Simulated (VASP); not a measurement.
```xyz
3
Lattice="1.9712 -3.4141 0.0000 1.9712 3.4141 0.0000 0.0000 0.0000 9.0800" Properties=species:S:1:pos:R:3 pbc="T T T"
Sn     0.0000     0.0000     0.0000
Se     1.9712     1.1381     1.6112
Se     1.9712    -1.1381     7.4688
```

Computed with revPBE GGA, VASP's PBE PAW potentials (set 64) (plane waves; VASP). Settings: 520 eV cut-off, 7×7×3 Γ-centred mesh, Gaussian smearing of 0.050 eV, potentials Sn_d Se.

This is a bulk layered crystal, 1T-SnSe2, in a cell with its layers far apart. No dispersion correction is used.

Task: The ions and cell shape at fixed volume are relaxed. Which structure does the run end with?

Result: 
```xyz
3
Lattice="1.9519 -3.3807 0.0000 1.9519 3.3807 0.0000 0.0000 0.0000 9.2606" Properties=species:S:1:pos:R:3 pbc="T T T"
Sn     0.0000     0.0000     0.0000
Se     1.9519     1.1269     1.5971
Se     1.9519    -1.1269     7.6635
```

Task: How much energy does the relaxation gain?

Result: The energy (σ→0) changes by -3.8 meV/atom, in 7 ionic steps.

The crystal was built from a generated structure with c = 6.14 Å. revPBE without a dispersion correction hardly binds the layers. The wide gap between them is not the real spacing: it comes from this weak binding and from the fixed volume, which is a stretched point (scale 1.03) of an equation of state.
